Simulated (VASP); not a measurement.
Given:

```
CELL_PARAMETERS angstrom
      2.85732     0.00000     0.00000
      0.00000     2.85732     0.00714
      0.00000     0.00714     2.85732
ATOMIC_POSITIONS crystal
  Cr 0.00000 0.00000 0.00000
  Cr 0.50000 0.50000 0.50000
```
Starting moments (μB, in the order of the record's atoms Cr Cr): 1.0 -1.0.

All values below come from PBE GGA, VASP's PBE PAW potentials (set 64) (plane waves; VASP). Settings: 480 eV cut-off, 12×12×12 Γ-centred mesh, first-order Methfessel-Paxton smearing of 0.10 eV, potentials Cr_pv.

Give the stress tensor in GPa (positive for a compressed cell).

```
 1.27   0.00   0.00
 0.00   1.25  -0.44
 0.00  -0.44   1.25
```
The pressure is its mean diagonal, 1.26 GPa.

The compound is Cr in the bcc, AFM order structure. This cell was strained or had an atom moved on purpose.
